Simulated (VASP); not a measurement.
Computed with optB86b-vdW, VASP's PBE PAW potentials (set 64) (plane waves; VASP 6.6.1).

VASP ran on this input.

INCAR:
```
LWAVE = .FALSE.
LASPH = .TRUE.   ! aspherical one-centre terms
PARAM1 = 0.1234
SIGMA = 0.05
ISMEAR = 0   ! Gaussian
LCHARG = .FALSE.
LORBIT = 11
LUSE_VDW = .TRUE.
AGGAC = 0.0
ICHARG = 11   ! fixed density
LMAXMIX = 4
SYSTEM = Bi
PREC = Accurate
GGA = MK
ENCUT = 520   ! plane-wave cut-off (eV)
PARAM2 = 1.0
EDIFF = 1E-7   ! SCF stop (eV)
ALGO = Normal
NELM = 100   ! most electronic steps
LREAL = .FALSE.
```

### POSCAR
```
Bi
1
    4.1468986105    -2.2771250186    -0.0075793451
    4.1468986105     2.2771250186    -0.0075793451
    2.9033351147     0.0000000000     3.7353405580
Bi
2
Direct
  0.2359380081   0.2359380081   0.2359380081
  0.7640619919   0.7640619919   0.7640619919
```

File KPOINTS:
```
k-points along high-symmetry lines
12
Line-mode
Reciprocal
  0.000000   0.000000   0.000000 ! GAMMA
 -0.500000  -0.500000  -0.500000 ! T

 -0.500000  -0.500000  -0.500000 ! T
 -0.240257  -0.759743  -0.500000 ! H_2

  0.240257  -0.500000  -0.240257 ! H_0
 -0.000000  -0.500000   0.000000 ! L

 -0.000000  -0.500000   0.000000 ! L
  0.000000   0.000000   0.000000 ! GAMMA

  0.000000   0.000000   0.000000 ! GAMMA
  0.370129  -0.370129   0.000000 ! S_0

 -0.000000  -0.629871  -0.370129 ! S_2
  0.000000  -0.500000  -0.500000 ! F

  0.000000  -0.500000  -0.500000 ! F
  0.000000   0.000000   0.000000 ! GAMMA
```

POTCAR, in this order: Bi_d (PBE.64 set). Program: vasp_std. Read from the step before: CHGCAR.

What VASP printed:

### OUTCAR
```
 ion  position               nearest neighbor table
   1  0.236  0.236  0.236-   2 3.10   2 3.10   2 3.10   2 3.49   2 3.49   2 3.49
   2  0.764  0.764  0.764-   1 3.10   1 3.10   1 3.10   1 3.49   1 3.49   1 3.49
  LATTYP: Found a trigonal (rhomboedric) cell.
 ALAT       =     4.7309749400
 COS(alpha) =     0.5366570654
 Subroutine PRICEL returns:
 Original cell was already a primitive cell.
 Subroutine GETGRP returns: Found 12 space group operations
The static configuration has the point symmetry D_3d.
The dynamic configuration has the point symmetry D_3d.
 Subroutine INISYM returns: Found 12 space group operations
   k-points           NKPTS =     84   k-points in BZ     NKDIM =     84   number of bands    NBANDS=     19
   number of dos      NEDOS =    301   number of ions     NIONS =      2
   total plane-waves  NPLWV =  46656
   dimension x,y,z NGX =    36 NGY =   36 NGZ =   36
   dimension x,y,z NGXF=    72 NGYF=   72 NGZF=   72
   ions per type =               2
   PREC   = accura    normal or accurate (medium, high low for compatibility)
   ISTART =      0    job   : 0-new  1-cont  2-samecut
   ICHARG =     11    charge: 1-file 2-atom 10-const
   ISPIN  =      1    spin polarized calculation?
   LNONCOLLINEAR =      F non collinear calculations
   LSORBIT =      F    spin-orbit coupling
   INIWAV =      1    electr: 0-lowe 1-rand  2-diag
   ENCUT  =  520.0 eV  38.22 Ry    6.18 a.u.   8.80  8.80  8.80*2*pi/ulx,y,z
   NELM   =    100;   NELMIN=  2; NELMDL= -5     # of ELM steps
   EDIFF  = 0.1E-06   stopping-criterion for ELM
   LREAL  =      F    real-space projection
   NLSPLINE    = F    spline interpolate recip. space projectors
   LMAXMIX     =    4 max onsite mixed and CHGCAR
   VOSKOWN=      0    Vosko Wilk Nusair interpolation
   EDIFFG = 0.1E-05   stopping-criterion for IOM
   NSW    =      0    number of steps for IOM
   NBLOCK =      1;   KBLOCK =      1    inner block; outer block
   IBRION =     -1    ionic relax: 0-MD 1-quasi-New 2-CG
   NFREE  =      0    steps in history (QN), initial steepest desc. (CG)
   ISIF   =      2    stress and relaxation
   ISYM   =      2    0-nonsym 1-usesym 2-fastsym
   TEIN   =    0.0    initial temperature
   TEBEG  =    0.0;   TEEND  =   0.0 temperature during run
   SMASS  =  -3.00    Nose mass-parameter (am)
   PSTRESS=    0.0 pullay stress
   NELECT =      30.0000    total number of electrons
   EFERMI =   0.00;   METHOD = LEGACY
   ISMEAR =     0;   SIGMA  =   0.05  broadening in eV -4-tet -1-fermi 0-gaus
   IALGO  =     38    algorithm
   LDIAG  =      T    sub-space diagonalisation (order eigenvalues)
   IMIX   =      4    mixing-type and parameters
     AMIX     =   0.40;   BMIX     =  1.00
     AMIX_MAG =   1.60;   BMIX_MAG =  1.00
     AMIN     =   0.10
   GGA     = MK    functional components
   VOSKOWN =     0    Vosko Wilk Nusair interpolation
   LHFCALC =     F    Hartree Fock is set to
   LHFONE  =     F    Hartree Fock one center treatment
   AEXX    =    0.0000 exact exchange contribution
   LUSE_VDW   =     T    switch on vdW DFT
   IVDW    =     0    specifies the selected vdW correction
   LEPSILON=     F    determine dielectric tensor
   LRPA    =     F    only Hartree local field effects (RPA)
  energy-cutoff  :      520.00
  volume of cell :       70.65
      direct lattice vectors                 reciprocal lattice vectors
     4.146898611 -2.277125019 -0.007579345     0.120400991 -0.219575120 -0.093583013
     4.146898611  2.277125019 -0.007579345     0.120400991  0.219575120 -0.093583013
     2.903335115  0.000000000  3.735340558     0.000488609  0.000000000  0.267333430
 k-point     1 :   0.0000 0.0000 0.0000  plane waves:    1905
 k-point     2 :  -0.0455-0.0455-0.0455  plane waves:    1902
 k-point     3 :  -0.0909-0.0909-0.0909  plane waves:    1911
 k-point     4 :  -0.1364-0.1364-0.1364  plane waves:    1899
 k-point     5 :  -0.1818-0.1818-0.1818  plane waves:    1908
 k-point     6 :  -0.2273-0.2273-0.2273  plane waves:    1899
 k-point     7 :  -0.2727-0.2727-0.2727  plane waves:    1911
 k-point     8 :  -0.3182-0.3182-0.3182  plane waves:    1934
...
```

File OSZICAR:
```
       N       E                     dE             d eps       ncg     rms          rms(c)
DAV:   1     0.302004737895E+03    0.30200E+03   -0.16666E+04  3195   0.190E+03
DAV:   2     0.248861479622E+02   -0.27712E+03   -0.27224E+03  3207   0.454E+02
DAV:   3     0.129579067916E+01   -0.23590E+02   -0.22878E+02  3705   0.154E+02
DAV:   4     0.454222816021E+00   -0.84157E+00   -0.83773E+00  3751   0.314E+01
DAV:   5     0.415028084049E+00   -0.39195E-01   -0.39184E-01  4350   0.612E+00
DAV:   6     0.414125128802E+00   -0.90296E-03   -0.90292E-03  4391   0.814E-01
DAV:   7     0.414105105138E+00   -0.20024E-04   -0.20024E-04  4381   0.107E-01
DAV:   8     0.414104767892E+00   -0.33725E-06   -0.33682E-06  4393   0.157E-02
DAV:   9     0.414104762023E+00   -0.58694E-08   -0.59347E-08  2374   0.226E-03
   1 F= 0.41410476E+00 E0= 0.41503487E+00  d E =-.186021E-02
```

File OUTCAR:
```
 val. band max:        6.1068849560   @ k =  -0.4055  -0.5945  -0.5000

 cond. band min:       6.1211306635   @ k =  -0.4292  -0.5708  -0.5000



 k-point     1 :       0.0000    0.0000    0.0000
  band No.  band energies     occupation
      1     -16.6787      2.00000
      2     -16.6787      2.00000
      3     -16.5307      2.00000
      4     -16.5307      2.00000
      5     -16.5196      2.00000
      6     -16.3530      2.00000
      7     -16.3441      2.00000
      8     -16.3441      2.00000
      9     -16.2249      2.00000
     10     -16.2249      2.00000
     11      -6.8853      2.00000
     12      -1.3920      2.00000
     13       4.6860      2.00000
     14       4.9679      2.00000
     15       4.9680      2.00000
     16       8.7846      0.00000
     17       9.1166      0.00000
     18       9.1166      0.00000
     19      11.7849      0.00000

 k-point     2 :      -0.0455   -0.0455   -0.0455
  band No.  band energies     occupation
      1     -16.6772      2.00000
      2     -16.6772      2.00000
      3     -16.5300      2.00000
      4     -16.5300      2.00000
      5     -16.5190      2.00000
      6     -16.3536      2.00000
      7     -16.3447      2.00000
      8     -16.3447      2.00000
      9     -16.2266      2.00000
     10     -16.2266      2.00000
     11      -6.8692      2.00000
     12      -1.4381      2.00000
     13       4.7053      2.00000
     14       4.9747      2.00000
     15       4.9747      2.00000
     16       8.7245      0.00000
     17       9.0586      0.00000
     18       9.0586      0.00000
     19      11.6206      0.00000

 k-point     3 :      -0.0909   -0.0909   -0.0909
  band No.  band energies     occupation
      1     -16.6726      2.00000
      2     -16.6726      2.00000
      3     -16.5280      2.00000
      4     -16.5280      2.00000
      5     -16.5170      2.00000
      6     -16.3554      2.00000
      7     -16.3463      2.00000
      8     -16.3463      2.00000
...
```

The density is held fixed in this step, so its total energy and stress have no physical meaning. Unless said otherwise, spin-orbit coupling is left out, though it shifts the bands of the heavy elements here. The band edges printed come only from the sampled points of the path. Their tiny separation is not to be read as a band gap: the result counts as a metal.

The compound is Bi in the a7 structure. It was relaxed first.
